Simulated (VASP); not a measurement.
Calculation: PBEsol GGA, VASP's PBE PAW potentials (set 64) (plane waves; VASP 6.6.1).

Input for VASP

**KPOINTS**
```
Automatic mesh
0
Gamma
6 6 4
0 0 0
```

INCAR:
```
ALGO  =  Normal
EDIFF  =  1E-6
EDIFFG  =  -0.01
ENCUT  =  500
GGA  =  PS
IBRION  =  2
ISIF  =  3
ISMEAR  =  0
LASPH  =  .TRUE.
LATTICE_CONSTRAINTS  =  .FALSE. .FALSE. .TRUE.
LCHARG  =  .FALSE.
LMAXMIX  =  4
LREAL  =  .FALSE.
LWAVE  =  .FALSE.
NELM  =  100
NSW  =  30
PREC  =  Accurate
SIGMA  =  0.05
SYSTEM  =  ZnSe
```

**POSCAR**
```
ZnSe
1.0
  3.9874566796   0.0000000000   0.0000000000
  0.0000000000   3.9874566796   0.0000000000
  0.0000000000   0.0000000000   5.6232548358
Zn Se
2 2
Direct
  0.0000000000   1.0000000000   0.0000000000
  0.5000000000   0.5000000000   0.5000000000
  0.5000000000   0.0000000000   0.2500000000
  0.0000000000   0.5000000000   0.7500000000
```

POTCAR, in this order: Zn Se (PBE.64 set). Program: vasp_std.

The run wrote:

File OSZICAR:
```
       N       E                     dE             d eps       ncg     rms          rms(c)
DAV:   1     0.218792894302E+03    0.21879E+03   -0.17057E+04  1320   0.182E+03
DAV:   2     0.431016765655E+01   -0.21448E+03   -0.20928E+03  1416   0.353E+02
DAV:   3    -0.138417901950E+02   -0.18152E+02   -0.18093E+02  1584   0.107E+02
DAV:   4    -0.141513160531E+02   -0.30953E+00   -0.30934E+00  1452   0.145E+01
DAV:   5    -0.141540196138E+02   -0.27036E-02   -0.27032E-02  1556   0.128E+00    0.713E+00
DAV:   6    -0.135539173324E+02    0.60010E+00   -0.17761E+00  1670   0.397E+01    0.544E+00
DAV:   7    -0.135489063377E+02    0.50110E-02   -0.10322E+00  1362   0.645E+00    0.221E+00
DAV:   8    -0.135437102457E+02    0.51961E-02   -0.27842E-02  1728   0.269E+00    0.701E-01
DAV:   9    -0.135428802550E+02    0.82999E-03   -0.75252E-03  1598   0.173E+00    0.109E-01
DAV:  10    -0.135429019802E+02   -0.21725E-04   -0.63911E-04  1542   0.359E-01    0.643E-02
DAV:  11    -0.135429721782E+02   -0.70198E-04   -0.21939E-04  1690   0.163E-01    0.146E-02
DAV:  12    -0.135429688903E+02    0.32879E-05   -0.78170E-05  1778   0.167E-01    0.482E-03
DAV:  13    -0.135429699458E+02   -0.10554E-05   -0.80361E-06  1452   0.308E-02    0.295E-03
DAV:  14    -0.135429696796E+02    0.26620E-06   -0.88252E-07   918   0.129E-02
   1 F= -.13542970E+02 E0= -.13542970E+02  d E =-.135430E+02
       N       E                     dE             d eps       ncg     rms          rms(c)
DAV:   1    -0.135446117492E+02   -0.16418E-02   -0.27680E-02  1500   0.246E+00    0.284E-01
DAV:   2    -0.135434390479E+02    0.11727E-02   -0.57548E-03  1518   0.159E+00    0.122E-01
DAV:   3    -0.135432347200E+02    0.20433E-03   -0.26212E-04  1498   0.164E-01    0.604E-02
DAV:   4    -0.135431718179E+02    0.62902E-04   -0.57923E-05  1462   0.820E-02    0.152E-02
DAV:   5    -0.135431703190E+02    0.14989E-05   -0.20409E-05  1696   0.653E-02    0.324E-03
DAV:   6    -0.135431706920E+02   -0.37298E-06   -0.54349E-06  1204   0.311E-02
   2 F= -.13543171E+02 E0= -.13543171E+02  d E =-.201012E-03
       N       E                     dE             d eps       ncg     rms          rms(c)
DAV:   1    -0.135450845181E+02   -0.19142E-02   -0.36155E-02  1500   0.281E+00    0.325E-01
DAV:   2    -0.135435552540E+02    0.15293E-02   -0.75285E-03  1512   0.181E+00    0.140E-01
DAV:   3    -0.135432872114E+02    0.26804E-03   -0.34035E-04  1498   0.187E-01    0.694E-02
DAV:   4    -0.135432044331E+02    0.82778E-04   -0.75410E-05  1516   0.945E-02    0.172E-02
DAV:   5    -0.135432025714E+02    0.18617E-05   -0.26901E-05  1692   0.745E-02    0.369E-03
DAV:   6    -0.135432030595E+02   -0.48814E-06   -0.70608E-06  1230   0.351E-02
   3 F= -.13543203E+02 E0= -.13543203E+02  d E =-.233380E-03
```

### OUTCAR
```
------------------------ aborting loop because EDIFF is reached ----------------------------------------
  FORCE on cell =-STRESS in cart. coord.  units (eV):
  Direction    XX          YY          ZZ          XY          YZ          ZX
  --------------------------------------------------------------------------------------
  Total        0.0339755      0.0339755     -0.0229088      0.0000000      0.0000000      0.0000000
  in kB        0.6064957      0.6064957     -0.4089439      0.0000000      0.0000000      0.0000000
  external PRESSURE =       0.2680159 kB  Pullay stress =       0.0000000 kB
  volume of cell :       89.75
      direct lattice vectors                 reciprocal lattice vectors
     3.987456680  0.000000000  0.000000000     0.250786424  0.000000000  0.000000000
     0.000000000  3.987456680  0.000000000     0.000000000  0.250786424  0.000000000
     0.000000000  0.000000000  5.644903195     0.000000000  0.000000000  0.177150956
  FREE ENERGIE OF THE ION-ELECTRON SYSTEM (eV)
  ---------------------------------------------------
  free  energy   TOTEN  =       -13.5432030595 eV

  energy  without entropy=      -13.5432030595  energy(sigma->0) =      -13.54320306

 reached required accuracy - stopping structural energy minimisation
```
(Selected blocks of OUTCAR.)

### CONTCAR
```
ZnSe
   1.00000000000000
     3.9874566796000002    0.0000000000000000    0.0000000000000000
     0.0000000000000000    3.9874566796000002    0.0000000000000000
     0.0000000000000000    0.0000000000000000    5.6449031948006603
  Zn              Se
     2     2
Direct
     0.0000000000000000    0.0000000000000000    0.0000000000000000
     0.5000000000000000    0.5000000000000000    0.5000000000000000
     0.5000000000000000    0.0000000000000000    0.2500000000000000
     0.0000000000000000    0.5000000000000000    0.7500000000000000
```

The compound is ZnSe in the zinc blende structure. This cell is a (001) film, modelled as bulk without surfaces and held at an in-plane strain of +0 % and +0 %. Unstrained zinc blende is cubic, with c = √2 a in this cell. The slight departure from that in CONTCAR is numerical, not a property of ZnSe: the relaxation stopped with some stress left along c. Symmetry was kept, so distortions that lower it aren't found.
